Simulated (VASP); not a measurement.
Given:

```
CELL_PARAMETERS angstrom
      1.79103    -3.10215     0.00000
      1.79103     3.10215     0.00000
      0.00000     0.00000     7.69818
ATOMIC_POSITIONS crystal
  Ti 0.00000 0.00000 0.00000
  Se 0.33333 0.66667 0.20163
  Se 0.66667 0.33333 0.79837
```

The numbers are results of RPBE GGA, VASP's PBE PAW potentials (set 64) (plane waves; VASP), not measurements. Run with 520 eV cut-off, 11×11×5 Γ-centred mesh, tetrahedra with Blöchl corrections, potentials Ti_sv Se.

Without a dispersion term in the relaxation, distances and binding between the weakly bound layers, chains or molecules are unreliable, and so is what depends on them.

**Question.** Tabulate the total density of states (states/eV per cell) against energy (eV; zero at the valence-band maximum or, without a gap, the Fermi level).

**Answer.** 
```
E (eV)  DOS (states/eV)
------  ---------------
-9.99              0.00
-9.78              0.00
-9.58              0.00
-9.28              0.00
-9.07              0.00
-8.87              0.00
-8.66              0.00
-8.36              0.00
-8.16              0.00
-7.95              0.00
-7.75              0.00
-7.45              0.00
-7.24              0.00
-7.04              0.00
-6.84              0.00
-6.53              0.00
-6.33              0.00
-6.12              0.00
-5.92              0.00
-5.62              0.00
-5.41              0.00
-5.21              0.00
-5.01              0.00
-4.80              0.88
-4.50              1.27
-4.29              2.15
-4.09              1.87
-3.89              6.79
-3.58              1.60
-3.38              1.07
-3.18              0.92
-2.97              3.09
-2.67              4.34
-2.47              3.91
-2.26              7.14
-2.06              2.64
-1.75              3.19
-1.55              2.79
-1.35              2.84
-1.15              2.69
-0.94              1.53
-0.64              0.75
-0.43              0.38
-0.23              0.27
-0.03              0.62
0.28               2.11
0.48               3.76
0.68               1.83
0.89               1.92
1.19               11.6
1.40               6.92
1.60               2.61
1.80               0.00
2.11               0.00
2.31               1.61
2.51               4.60
2.72               1.83
3.02               0.99
3.22               0.04
3.43               0.00
```
Within 2 eV below the Fermi level the largest weight inside VASP's projection spheres is Se p, then Ti d.

The compound is TiSe2 in the 1T layered structure. It was relaxed first, which changed the volume by +31 %.
